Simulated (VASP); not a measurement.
An input for the unnamed code (written as the equivalent of a VASP run, and not itself run):

Unnamed-code input:
```yaml
crystal:
  lattice:
    - [4.0154300, 0.0000000, 0.0000000]
    - [-2.0077150, 3.4774640, 0.0000000]
    - [0.0000000, 0.0000000, 6.8128800]
  atoms:
    - { symbol: Ca, position: [0.0000000, 0.0000000, 0.0000000] }
    - { symbol: Zn, position: [0.3333330, 0.6666670, 0.6332800] }
    - { symbol: Zn, position: [0.6666670, 0.3333330, 0.3667200] }
    - { symbol: P, position: [0.6666670, 0.3333330, 0.7362500] }
    - { symbol: P, position: [0.3333330, 0.6666670, 0.2637500] }
kpoints:
  mp_grid: { grid: [6, 6, 3] }
hamiltonian:
  xc: pbe
  pseudopotentials: { kind: paw }
scf:
  occupations: { method: gaussian, width: 0.05 }
  max_iter: 100
output: { forces: true, stress: true, eigenvalues: true }
```

Task: Translate this input to VASP (INCAR, KPOINTS, POSCAR, choice of POTCAR).

Result: This is not unique; one that fits is 
INCAR:
```
SYSTEM  =  Ca(ZnP)2
PREC  =  Accurate; ENCUT  =  400; LREAL  =  .FALSE.
LASPH  =  .TRUE.
EDIFF  =  1E-6; NELM  =  100; ALGO  =  All
LMAXMIX  =  4
ISMEAR  =  0; SIGMA  =  0.05
GGA  =  PE
ISIF  =  2
LWAVE  =  .FALSE.; LCHARG  =  .FALSE.
```

### KPOINTS
```
Regular mesh
0
gamma
6 6 3
0 0 0
```

POSCAR:
```
Ca(ZnP)2
1
    4.0154300000     0.0000000000     0.0000000000
   -2.0077150000     3.4774640000     0.0000000000
    0.0000000000     0.0000000000     6.8128800000
Ca Zn P
1 2 2
Direct
  0.0000000000   0.0000000000   0.0000000000
  0.3333330000   0.6666670000   0.6332800000
  0.6666670000   0.3333330000   0.3667200000
  0.6666670000   0.3333330000   0.7362500000
  0.3333330000   0.6666670000   0.2637500000
```

POTCAR, in this order: Ca_sv Zn P (PBE.64 set). Program: vasp_std.

Limits of the translation: each code has its own PAW files, so the cut-off isn't converted (ENCUT is set for VASP's; basis.ecutwfc is left out, and the unnamed code then takes the one that its files recommend); the unnamed code stops its SCF on the density residual and VASP on the energy change (EDIFF).

The structure comes from a computed database's CaZn2P2 entry (P-3m1); how it stands against other phases isn't given here. The cell was not relaxed at this level. The run is one of a series of settings (ALGO = All against the base run), some of them coarse on purpose.
